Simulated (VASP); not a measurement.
# Li2SbP (P-6m2) in VASP: reference runs

How does Li2SbP come out in PBE? The cell is run as given.

Everything below comes from runs of VASP 6.6.1. Logs are shortened: lines on timing, memory, paths and dates and some standing lists are left out, and cuts for length are marked.

### Step 1. Starting point

Symmetry: P-6m2, No. 187, hexagonal system. Conventional cell: a = 3.174 Å, b = 3.174 Å, c = 7.660 Å, α = 90.00°, β = 90.00°, γ = 120.00°. Li (site symmetry 3m) has 3 P at 2.37 Å as nearest neighbours. Sb (site symmetry -6m2) is surrounded by 6 Li at 2.96 Å and 6 Sb at 3.17 Å. P (site symmetry -6m2) has 6 Li at 2.37 Å as nearest neighbours.

The cell was built by a generator and needn't be a form met in nature.

### Step 2. Single point, PBE

The input, INCAR:

```
SYSTEM = Li2SbP
PREC = Accurate ; ENCUT = 520
EDIFF = 1E-7 ; ISMEAR = -1
SIGMA = 0.05 ; LREAL = .False.
LASPH = .True. ; NELM = 60
ALGO = Normal ; ISIF = 2
LWAVE = .False. ; LCHARG = .False.
GGA = PE ; NBANDS = 16
```

The input, KPOINTS:

```
regular mesh
0
Gamma
  10 10 4
  0 0 0
```

The input, POSCAR:

```
Li2SbP
1.0
    3.1744357700      0.0000000000      0.0000000000
   -1.5872178800      2.7491420200      0.0000000000
    0.0000000000      0.0000000000      7.6602488500
Li Sb P
2 1 1
Direct
    0.0000000000      0.0000000000      0.6970943800
    0.0000000000      0.0000000000      0.3029056200
    0.6666666700      0.3333333300      0.0000000000
    0.6666666700      0.3333333300      0.5000000000
```

Potentials or basis: VASP PAW PBE potentials, release 64 (Li_sv, Sb, P).

The run is started by

```
> cat potpaw_PBE.64/Li_sv/POTCAR potpaw_PBE.64/Sb/POTCAR potpaw_PBE.64/P/POTCAR > POTCAR
> mpirun -np 1 vasp_std > vasp.out
```

OUTCAR:

```text
SYSTEM = Li2SbP
   PREC = Accurate
   ENCUT = 520
   EDIFF = 1E-7
   ISMEAR = -1
   LREAL = .False.
   LASPH = .True.
   NELM = 60
   ISIF = 2
   GGA = PE

 ion  position               nearest neighbor table
   1  0.000  0.000  0.697-   4 2.37   4 2.37   4 2.37   3 2.96   3 2.96   3 2.96
   2  0.000  0.000  0.303-   4 2.37   4 2.37   4 2.37   3 2.96   3 2.96   3 2.96
   3  0.667  0.333  0.000-   1 2.96   2 2.96   1 2.96   2 2.96   1 2.96   2 2.96
   4  0.667  0.333  0.500-   1 2.37   2 2.37   1 2.37   2 2.37   1 2.37   2 2.37

  LATTYP: Found a hexagonal cell.
 ALAT       =     3.1744357700
 C/A-ratio  =     2.4131056367

  Lattice vectors:

 A1 = (   3.1744357700,   0.0000000000,   0.0000000000)
 A2 = (  -1.5872178800,   2.7491420200,   0.0000000000)
 A3 = (   0.0000000000,   0.0000000000,   7.6602488500)

Analysis of symmetry for initial positions (statically):
=====================================================================
 Subroutine PRICEL returns:
 Original cell was already a primitive cell.

 Routine SETGRP: Setting up the symmetry group for a
 hexagonal supercell.

 Subroutine GETGRP returns: Found 12 space group operations
 (whereof 12 operations were pure point group operations)
 out of a pool of 24 trial point group operations.

The static configuration has the point symmetry D_3h.

Analysis of symmetry for dynamics (positions and initial velocities):
=====================================================================
 Subroutine PRICEL returns:
 Original cell was already a primitive cell.

 Routine SETGRP: Setting up the symmetry group for a
 hexagonal supercell.

 Subroutine GETGRP returns: Found 12 space group operations
 (whereof 12 operations were pure point group operations)
 out of a pool of 24 trial point group operations.

The dynamic configuration has the point symmetry D_3h.

 Subroutine INISYM returns: Found 12 space group operations
 (whereof 12 operations are pure point group operations),
 and found     1 'primitive' translations

----------------------------------------------------------------------------------------

                                     Primitive cell

  volume of cell :      66.8508

  direct lattice vectors                    reciprocal lattice vectors
     3.174435770  0.000000000  0.000000000     0.315016612  0.181874925  0.000000000
    -1.587217880  2.749142020  0.000000000     0.000000000  0.363749851  0.000000000
     0.000000000  0.000000000  7.660248850     0.000000000  0.000000000  0.130544062

  length of vectors
     3.174435770  3.174435768  7.660248850     0.363749851  0.363749851  0.130544062

  position of ions in fractional coordinates (direct lattice)
     0.000000000  0.000000000  0.697094380
     0.000000000  0.000000000  0.302905620
     0.666666670  0.333333330  0.000000000
     0.666666670  0.333333330  0.500000000

  ion indices of the primitive-cell ions
   primitive index   ion index
                 1           1
                 2           2
                 3           3
                 4           4

----------------------------------------------------------------------------------------

 KPOINTS: regular mesh

Automatic generation of k-mesh.
 Grid dimensions read from file:
 generate k-points for:   10   10    4

 Generating k-lattice:

  Cartesian coordinates                     Fractional coordinates (reciprocal lattice)
     0.031501661  0.018187492  0.000000000     0.100000000  0.000000000  0.000000000
     0.000000000  0.036374985  0.000000000     0.000000000  0.100000000  0.000000000
     0.000000000  0.000000000  0.032636015     0.000000000  0.000000000  0.250000000

  Length of vectors
     0.036374985  0.036374985  0.032636015

  Shift w.r.t. Gamma in fractional coordinates (k-lattice)
     0.000000000  0.000000000  0.000000000

 Subroutine IBZKPT returns following result:
 ===========================================

 Found     42 irreducible k-points:

 Following reciprocal coordinates:
            Coordinates               Weight
  0.000000  0.000000  0.000000      1.000000
  0.100000 -0.000000  0.000000      6.000000
  0.200000 -0.000000  0.000000      6.000000
  0.300000 -0.000000  0.000000      6.000000
  0.400000 -0.000000  0.000000      6.000000
  0.500000 -0.000000  0.000000      3.000000
[... 16 lines left out ...]
  0.300000  0.100000  0.250000     24.000000
  0.400000  0.100000  0.250000     24.000000
 [... further k-points ...]
   k-points           NKPTS =     42   k-points in BZ     NKDIM =     42   number of bands    NBANDS=     16
   number of dos      NEDOS =    301   number of ions     NIONS =      4
   total plane-waves  NPLWV =  34560
   dimension x,y,z NGX =    24 NGY =   24 NGZ =   60
   dimension x,y,z NGXF=    48 NGYF=   48 NGZF=  120
   ions per type =               2   1   1
   NGX,Y,Z   is equivalent  to a cutoff of  12.57, 12.57, 13.02 a.u.
   NGXF,Y,Z  is equivalent  to a cutoff of  25.14, 25.14, 26.04 a.u.
 SYSTEM =  Li2SbP
   PREC   = accura    normal or accurate (medium, high low for compatibility)
   ISTART =      0    job   : 0-new  1-cont  2-samecut
   ICHARG =      2    charge: 1-file 2-atom 10-const
   ISPIN  =      1    spin polarized calculation?
   LNONCOLLINEAR =      F non collinear calculations
   LSORBIT =      F    spin-orbit coupling
   LASPH  =      T    aspherical Exc in radial PAW
   ENCUT  =  520.0 eV  38.22 Ry    6.18 a.u.   5.90  5.90 14.24*2*pi/ulx,y,z
   NELM   =     60;   NELMIN=  2; NELMDL= -5     # of ELM steps
   EDIFF  = 0.1E-06   stopping-criterion for ELM
   LREAL  =      F    real-space projection
   EDIFFG = 0.1E-05   stopping-criterion for IOM
   NSW    =      0    number of steps for IOM
   IBRION =     -1    ionic relax: 0-MD 1-quasi-New 2-CG
   NFREE  =      0    steps in history (QN), initial steepest desc. (CG)
   ISIF   =      2    stress and relaxation
   ISYM   =      2    0-nonsym 1-usesym 2-fastsym
   POTIM  = 0.5000    time-step for ionic-motion
   TEBEG  =    0.0;   TEEND  =   0.0 temperature during run
   PSTRESS=    0.0 pullay stress
   NELECT =      16.0000    total number of electrons
   NUPDOWN=      -1.0000    fix difference up-down
   EMIN   =  10.00;   EMAX   =-10.00  energy-range for DOS
   EFERMI =   0.00;   METHOD = LEGACY
   ISMEAR =    -1;   SIGMA  =   0.05  broadening in eV -4-tet -1-fermi 0-gaus
   EFERMI_NEDOS =   21; number of points for ismear=-14 and -15
   IALGO  =     38    algorithm
   IMIX   =      4    mixing-type and parameters
     AMIX     =   0.40;   BMIX     =  1.00
     AMIX_MAG =   1.60;   BMIX_MAG =  1.00
  volume/ion in A,a.u.               =      16.71       112.78
  Fermi-wavevector in a.u.,A,eV,Ry     =   1.016434  1.920782 14.056704  1.033139
  Thomas-Fermi vector in A             =   2.149778
   LORBIT       =      0    0 simple, 1 ext, 2 COOP (PROOUT), +10 PAW based schemes
   GGA     = PE    functional components
   LHFCALC =     F    Hartree Fock is set to
   AEXX    =    0.0000 exact exchange contribution
   IVDW    =     0    specifies the selected vdW correction
   LEPSILON=     F    determine dielectric tensor
   LRPA    =     F    only Hartree local field effects (RPA)
 non-spin polarized calculation
  energy-cutoff  :      520.00
  volume of cell :       66.85
 maximum number of plane-waves:      1828
 NGX is ok and might be reduce to    24
   NGX = 11   NGY = 11   NGZ = 29

 number of electron      16.0000011 magnetization

 Free energy of the ion-electron system (eV)
  ---------------------------------------------------
  ext. energy  EPLUGINS =         0.00000000
  ---------------------------------------------------
  free energy    TOTEN  =       -13.89467670 eV

  energy without entropy =      -13.87477029  energy(sigma->0) =      -13.88472350

 E-fermi :   5.9549     XC(G=0):  -9.6656

 val. band max:        5.9408842634   @ k =   0.3000   0.1000   0.0000
 cond. band min:       5.9576957164   @ k =   0.2000   0.1000   0.0000
 fundamental gap:      0.0168114531
 Fermi energy:         5.9549006482

 k-point     1 :       0.0000    0.0000    0.0000
  band No.  band energies     occupation
      1     -39.6820      2.00000
      2     -39.6766      2.00000
      3      -6.1822      2.00000
      4      -5.4193      2.00000
      5       0.9133      2.00000
      6       4.1268      2.00000
[... 8 lines left out ...]
     15      16.6115      0.00000
     16      17.0162      0.00000

 k-point     2 :       0.1000   -0.0000    0.0000
  band No.  band energies     occupation
      1     -39.6810      2.00000
      2     -39.6757      2.00000
      3      -5.9899      2.00000
      4      -5.2605      2.00000
      5       1.0652      2.00000
      6       4.2753      2.00000
[... 8 lines left out ...]
     15      15.4271      0.00000
     16      16.0616      0.00000

 k-point     3 :       0.2000   -0.0000    0.0000
  band No.  band energies     occupation
      1     -39.6786      2.00000
      2     -39.6734      2.00000
      3      -5.4239      2.00000
      4      -4.7868      2.00000
      5       1.5027      2.00000
      6       4.7151      2.00000
[... 8 lines left out ...]
     15      15.1252      0.00000
     16      16.3973      0.00000

 k-point     4 :       0.3000   -0.0000    0.0000
  band No.  band energies     occupation
      1     -39.6755      2.00000
      2     -39.6706      2.00000
      3      -4.5477      2.00000
      4      -3.9962      2.00000
      5       2.1588      2.00000
      6       3.6387      2.00000
[... 8 lines left out ...]
     15      14.2472      0.00000
     16      14.2802      0.00000
[... 324 lines left out ...]
 k-point    22 :       0.2000    0.1000    0.2500
  band No.  band energies     occupation
      1     -39.6766      2.00000
      2     -39.6716      2.00000
      3      -4.8258      2.00000
      4      -4.3927      2.00000
      5       2.2407      2.00000
      6       4.3242      2.00000
[... 8 lines left out ...]
     15      14.7848      0.00000
     16      15.1308      0.00000

 k-point    23 :       0.3000    0.1000    0.2500
  band No.  band energies     occupation
      1     -39.6738      2.00000
      2     -39.6690      2.00000
      3      -3.8827      2.00000
      4      -3.4408      2.00000
      5       2.7786      2.00000
      6       2.9218      2.00000
[... 8 lines left out ...]
     15      13.8341      0.00000
     16      14.6181      0.00000

 k-point    24 :       0.4000    0.1000    0.2500
  band No.  band energies     occupation
      1     -39.6721      2.00000
      2     -39.6674      2.00000
      3      -3.1497      2.00000
      4      -2.2367      2.00000
      5       1.1415      2.00000
      6       1.7035      2.00000
[... 8 lines left out ...]
     15      13.4177      0.00000
     16      14.3014      0.00000

 [... further k-points ...]

------------------------ aborting loop because EDIFF is reached ----------------------------------------

  FORCE on cell =-STRESS in cart. coord.  units (eV):
  Direction    XX          YY          ZZ          XY          YZ          ZX
  --------------------------------------------------------------------------------------
  -------------------------------------------------------------------------------------
  Total        1.9685487      1.9685487      4.6062064      0.0000000      0.0000000      0.0000000
  in kB       47.1791534     47.1791534    110.3944853      0.0000001      0.0000000      0.0000000
  external PRESSURE =      68.2509307 kB  Pullay stress =       0.0000000 kB

 VOLUME and BASIS-vectors are now :
 -----------------------------------------------------------------------------
  energy-cutoff  :      520.00
  volume of cell :       66.85
      direct lattice vectors                 reciprocal lattice vectors
     3.174435770  0.000000000  0.000000000     0.315016612  0.181874925  0.000000000
    -1.587217880  2.749142020  0.000000000     0.000000000  0.363749851  0.000000000
     0.000000000  0.000000000  7.660248850     0.000000000  0.000000000  0.130544062

 POSITION                                       TOTAL-FORCE (eV/Angst)
 -----------------------------------------------------------------------------------
      0.00000      0.00000      5.33992         0.000000     -0.000000      0.622100
      0.00000      0.00000      2.32033         0.000000     -0.000000     -0.622100
      1.58722      0.91638      0.00000         0.000000      0.000000      0.000000
      1.58722      0.91638      3.83012        -0.000000     -0.000000      0.000000
 -----------------------------------------------------------------------------------
    total drift:                               -0.000006      0.000004      0.000000

  FREE ENERGIE OF THE ION-ELECTRON SYSTEM (eV)
  ---------------------------------------------------
  free  energy   TOTEN  =       -13.8946767006 eV

  energy  without entropy=      -13.8747702903  energy(sigma->0) =      -13.88472350
```

Run time: 33 s. Hardware: 1 thread of AMD EPYC 9R45 (Zen 5), shared host; peak memory 0.17 GiB.

What came out:

```yaml
Free_energy: -13.8947 eV
Largest_force: 0.622 eV/Å
Band_gap_on_the_k_mesh: none (metal or under the smearing width)
```

Forces on the atoms (eV/Å):
```
Li   0.000  0.000  0.622
Li   0.000  0.000 -0.622
Sb   0.000  0.000  0.000
P    0.000  0.000  0.000
```

Levels at points of the mesh, in eV from the Fermi level:
```csv
k point,band 5,band 6,band 7,band 8,band 9,band 10,band 11,band 12
"(0.00, 0.00, 0.00)",-5.04,-1.83,2.46,2.78,2.78,6.17,6.17,8.81
"(0.50, 0.00, 0.00)",-5.37,-4.53,-2.75,0.63,0.88,2.13,2.59,5.06
"(0.00, 0.00, 0.50)",-4.26,-3.26,2.79,2.79,4.96,6.10,6.10,6.58
"(0.50, 0.00, 0.50)",-5.34,-4.60,-1.64,-0.81,0.68,2.45,2.58,3.80
```

Caveat: the cutoff is under 1.25 times the usual one of these potentials, so pressure, stress and relaxed cells hold a basis-set (Pulay) error. Spin-orbit coupling is left out, which matters for the levels of Sb.
